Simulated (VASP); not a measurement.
Level of theory: PBEsol GGA, VASP's PBE PAW potentials (set 64) (plane waves; VASP).

A VASP calculation is set up with these files.

INCAR:
```
ALGO = Normal
EDIFF = 1E-6
EDIFFG = -0.01
ENCUT = 500
GGA = PS
IBRION = 2
ISIF = 3
ISMEAR = 0
LASPH = .TRUE.
LATTICE_CONSTRAINTS = .FALSE. .FALSE. .TRUE.
LCHARG = .FALSE.
LMAXMIX = 4
LREAL = .FALSE.
LWAVE = .FALSE.
NELM = 100
NSW = 30
PREC = Accurate
SIGMA = 0.05
SYSTEM = GaP
```

### KPOINTS
```
Automatic mesh
0
Gamma
6 6 4
0 0 0
```

### POSCAR
```
GaP
1.0
  3.8466510459   0.0000000000   0.0000000000
  0.0000000000   3.8466510459   0.0000000000
  0.0000000000   0.0000000000   5.4205543495
Ga P
2 2
direct
  0.0000000000   0.0000000000   0.0000000000
  0.5000000000   0.5000000000   0.5000000000
  0.5000000000   0.0000000000   0.2500000000
  0.0000000000   0.5000000000   0.7500000000
```

POTCAR, in this order: Ga_d P (PBE.64 set). Program: vasp_std.

Output

File OUTCAR:
```
 ion  position               nearest neighbor table
   1  0.000  0.000  0.000-   3 2.35   4 2.35   4 2.35   3 2.35
   2  0.500  0.500  0.500-   3 2.35   4 2.35   3 2.35   4 2.35
   3  0.500  0.000  0.250-   1 2.35   2 2.35   2 2.35   1 2.35
   4  0.000  0.500  0.750-   1 2.35   2 2.35   1 2.35   2 2.35
  LATTYP: Found a simple tetragonal cell.
 ALAT       =     3.8466510459
 C/A-ratio  =     1.4091619658
 Subroutine PRICEL returns following result:
  LATTYP: Found a body centered tetragonal cell.
 ALAT       =     3.8466510459
 C/A-ratio  =     1.4091619658
 Subroutine GETGRP returns: Found  8 space group operations
The static configuration has the point symmetry D_2d.
The dynamic configuration has the point symmetry D_2d.
 Subroutine INISYM returns: Found  8 space group operations
 Subroutine IBZKPT returns following result:
 Found     30 irreducible k-points:

 Following reciprocal coordinates:
            Coordinates               Weight
  0.000000  0.000000  0.000000      1.000000
  0.166667  0.000000  0.000000      4.000000
  0.333333  0.000000  0.000000      4.000000
  0.500000  0.000000  0.000000      2.000000
...
```

OSZICAR:
```
       N       E                     dE             d eps       ncg     rms          rms(c)
DAV:   1     0.227677853356E+03    0.22768E+03   -0.17514E+04  1356   0.237E+03
DAV:   2     0.530296794722E+01   -0.22237E+03   -0.21797E+03  1438   0.463E+02
DAV:   3    -0.195498952719E+02   -0.24853E+02   -0.24435E+02  1554   0.126E+02
DAV:   4    -0.203992163082E+02   -0.84932E+00   -0.84819E+00  1734   0.241E+01
DAV:   5    -0.204135207300E+02   -0.14304E-01   -0.14301E-01  1634   0.285E+00    0.591E+00
DAV:   6    -0.199147766732E+02    0.49874E+00   -0.10103E+00  1896   0.167E+01    0.358E+00
DAV:   7    -0.198393589318E+02    0.75418E-01   -0.38804E-01  1538   0.395E+00    0.138E+00
DAV:   8    -0.198353459559E+02    0.40130E-02   -0.67839E-02  1616   0.381E+00    0.244E-01
DAV:   9    -0.198349995484E+02    0.34641E-03   -0.85696E-03  1636   0.185E+00    0.670E-02
DAV:  10    -0.198350492644E+02   -0.49716E-04   -0.93499E-04  1650   0.325E-01    0.350E-02
DAV:  11    -0.198351127754E+02   -0.63511E-04   -0.20900E-04  1690   0.135E-01    0.235E-02
DAV:  12    -0.198351095903E+02    0.31851E-05   -0.28391E-05  1566   0.460E-02    0.198E-02
DAV:  13    -0.198351097433E+02   -0.15306E-06   -0.52666E-07   990   0.600E-03
   1 F= -.19835110E+02 E0= -.19835110E+02  d E =-.198351E+02
       N       E                     dE             d eps       ncg     rms          rms(c)
DAV:   1    -0.198353628268E+02   -0.25324E-03   -0.34122E-03  1714   0.891E-01    0.882E-02
DAV:   2    -0.198352279553E+02    0.13487E-03   -0.48022E-04  1662   0.388E-01    0.443E-02
DAV:   3    -0.198351800636E+02    0.47892E-04   -0.57597E-05  1854   0.127E-01    0.108E-02
DAV:   4    -0.198351765462E+02    0.35173E-05   -0.15157E-05  1490   0.470E-02    0.214E-03
DAV:   5    -0.198351763231E+02    0.22314E-06   -0.87761E-07   804   0.111E-02
   2 F= -.19835176E+02 E0= -.19835176E+02  d E =-.665798E-04
       N       E                     dE             d eps       ncg     rms          rms(c)
DAV:   1    -0.198368931773E+02   -0.17166E-02   -0.30882E-02  1726   0.262E+00    0.269E-01
DAV:   2    -0.198356387953E+02    0.12544E-02   -0.43488E-03  1652   0.116E+00    0.134E-01
DAV:   3    -0.198352038934E+02    0.43490E-03   -0.53561E-04  1874   0.377E-01    0.317E-02
DAV:   4    -0.198351746587E+02    0.29235E-04   -0.12308E-04  1526   0.134E-01    0.742E-03
DAV:   5    -0.198351730620E+02    0.15968E-05   -0.94751E-06  1622   0.312E-02    0.220E-03
DAV:   6    -0.198351730211E+02    0.40912E-07   -0.79896E-07   756   0.127E-02
   3 F= -.19835173E+02 E0= -.19835173E+02  d E =-.632777E-04
       N       E                     dE             d eps       ncg     rms          rms(c)
DAV:   1    -0.198358081966E+02   -0.63513E-03   -0.10677E-02  1732   0.153E+00    0.159E-01
DAV:   2    -0.198353706380E+02    0.43756E-03   -0.15069E-03  1628   0.696E-01    0.791E-02
DAV:   3    -0.198352215776E+02    0.14906E-03   -0.19677E-04  1930   0.223E-01    0.187E-02
DAV:   4    -0.198352127233E+02    0.88543E-05   -0.46686E-05  1520   0.820E-02    0.448E-03
DAV:   5    -0.198352126368E+02    0.86503E-07   -0.30377E-06  1170   0.193E-02
   4 F= -.19835213E+02 E0= -.19835213E+02  d E =-.102893E-03
       N       E                     dE             d eps       ncg     rms          rms(c)
DAV:   1    -0.198353561517E+02   -0.14343E-03   -0.26323E-03  1732   0.758E-01    0.793E-02
DAV:   2    -0.198352472208E+02    0.10893E-03   -0.37720E-04  1658   0.347E-01    0.394E-02
DAV:   3    -0.198352094251E+02    0.37796E-04   -0.46670E-05  1922   0.111E-01    0.936E-03
DAV:   4    -0.198352066377E+02    0.27874E-05   -0.11086E-05  1392   0.399E-02    0.213E-03
DAV:   5    -0.198352063832E+02    0.25450E-06   -0.65161E-07   750   0.910E-03
   5 F= -.19835206E+02 E0= -.19835206E+02  d E =-.966399E-04
       N       E                     dE             d eps       ncg     rms          rms(c)
DAV:   1    -0.198352474575E+02   -0.40820E-04   -0.62201E-04  1720   0.368E-01    0.385E-02
DAV:   2    -0.198352218050E+02    0.25652E-04   -0.88944E-05  1646   0.169E-01    0.192E-02
DAV:   3    -0.198352131574E+02    0.86476E-05   -0.11195E-05  1814   0.540E-02    0.454E-03
DAV:   4    -0.198352127534E+02    0.40394E-06   -0.27866E-06  1012   0.204E-02
   6 F= -.19835213E+02 E0= -.19835213E+02  d E =-.103010E-03
```

### OUTCAR
```
------------------------ aborting loop because EDIFF is reached ----------------------------------------
  FORCE on cell =-STRESS in cart. coord.  units (eV):
  Direction    XX          YY          ZZ          XY          YZ          ZX
  --------------------------------------------------------------------------------------
  Total        0.0174884      0.0174884     -0.0026068      0.0000000      0.0000000      0.0000000
  in kB        0.3486724      0.3486724     -0.0519736      0.0000000      0.0000000      0.0000000
  external PRESSURE =       0.2151237 kB  Pullay stress =       0.0000000 kB
  volume of cell :       80.36
      direct lattice vectors                 reciprocal lattice vectors
     3.846651046  0.000000000  0.000000000     0.259966394  0.000000000  0.000000000
     0.000000000  3.846651046  0.000000000     0.000000000  0.259966394  0.000000000
     0.000000000  0.000000000  5.430975202     0.000000000  0.000000000  0.184128994
  FREE ENERGIE OF THE ION-ELECTRON SYSTEM (eV)
  ---------------------------------------------------
  free  energy   TOTEN  =       -19.8352127534 eV

  energy  without entropy=      -19.8352127534  energy(sigma->0) =      -19.83521275

 reached required accuracy - stopping structural energy minimisation
```
(Selected blocks of OUTCAR.)

### CONTCAR
```
GaP
   1.00000000000000
     3.8466510458999998    0.0000000000000000    0.0000000000000000
     0.0000000000000000    3.8466510458999998    0.0000000000000000
     0.0000000000000000    0.0000000000000000    5.4309752018734319
  Ga              P
     2     2
Direct
     0.0000000000000000    0.0000000000000000    0.0000000000000000
     0.5000000000000000    0.5000000000000000    0.5000000000000000
     0.5000000000000000    0.0000000000000000    0.2500000000000000
     0.0000000000000000    0.5000000000000000    0.7500000000000000
```

**OUTCAR**
```
 val. band max:        4.6518096610   @ k =   0.0000   0.0000   0.0000

 cond. band min:       6.1387212075   @ k =   0.0000   0.0000   0.0000


 Fermi energy:         4.9079808792

 k-point     1 :       0.0000    0.0000    0.0000
  band No.  band energies     occupation
      1     -10.0298      2.00000
      2      -9.9093      2.00000
      3      -9.9093      2.00000
      4      -9.9081      2.00000
      5      -9.8446      2.00000
      6      -9.8416      2.00000
      7      -9.8416      2.00000
      8      -9.8066      2.00000
      9      -9.8052      2.00000
     10      -9.7826      2.00000
     11      -7.9346      2.00000
     12      -4.8925      2.00000
     13      -2.1907      2.00000
     14       1.8993      2.00000
     15       1.8993      2.00000
     16       4.6436      2.00000
     17       4.6436      2.00000
     18       4.6518      2.00000
     19       6.1387      0.00000
     20       6.3432      0.00000
     21       6.4577      0.00000
     22       8.4681      0.00000

 k-point     2 :       0.1667    0.0000    0.0000
  band No.  band energies     occupation
      1     -10.0215      2.00000
      2      -9.9269      2.00000
      3      -9.9044      2.00000
      4      -9.9005      2.00000
      5      -9.8535      2.00000
      6      -9.8458      2.00000
      7      -9.8348      2.00000
      8      -9.8069      2.00000
      9      -9.8052      2.00000
     10      -9.7874      2.00000
     11      -7.6913      2.00000
     12      -4.8713      2.00000
     13      -2.0960      2.00000
     14       1.0362      2.00000
     15       2.0977      2.00000
     16       2.9408      2.00000
     17       3.9571      2.00000
     18       4.5298      2.00000
     19       6.4437      0.00000
     20       7.3567      0.00000
     21       7.9256      0.00000
     22       8.6051      0.00000

 k-point     3 :       0.3333    0.0000    0.0000
  band No.  band energies     occupation
      1     -10.0052      2.00000
...
```

The compound is GaP in the zinc blende structure. This cell is a film held at an in-plane strain of +0 % and +0 %. Unstrained zinc blende is cubic, with c = √2 a in this cell, so the slightly shorter c found here is numerical and no real distortion. The four-atom cell folds the X point of the primitive cell onto Γ: the conduction band minimum printed at Γ is a folded X state, and the gap of GaP is indirect. Symmetry was kept, so distortions that lower it aren't found.
